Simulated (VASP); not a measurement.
Given:

```
Tl
1.0
    1.53583    -2.66014     0.00000
    1.53583     2.66014     0.00000
    0.00000     0.00000     4.92981
Tl
2
Direct
  0.33333   0.66667   0.25000
  0.66667   0.33333   0.75000
```

These are LDA (Ceperley-Alder, Perdew-Zunger), VASP's LDA PAW potentials (set 64) (plane waves; VASP 6.6.1) values and carry that method's errors. Settings: 500 eV cut-off, 14×14×8 Γ-centred mesh, first-order Methfessel-Paxton smearing of 0.10 eV, potentials Tl_d.

The ions, cell shape and volume at an external pressure of 30.0 GPa are relaxed. What does this cell relax into?

```
Tl
1.0
    1.52210    -2.63635     0.00000
    1.52210     2.63635     0.00000
    0.00000     0.00000     5.02679
Tl
2
Cartesian
  1.52210   0.87878   1.25670
  1.52210  -0.87878   3.77009
```
Space group P6_3/mmc (194), at a tolerance of 0.03 Å.

The compound is Tl in the hcp structure. This run relaxes it under an external pressure of 30 GPa. Symmetry was kept, so distortions that lower it aren't found.
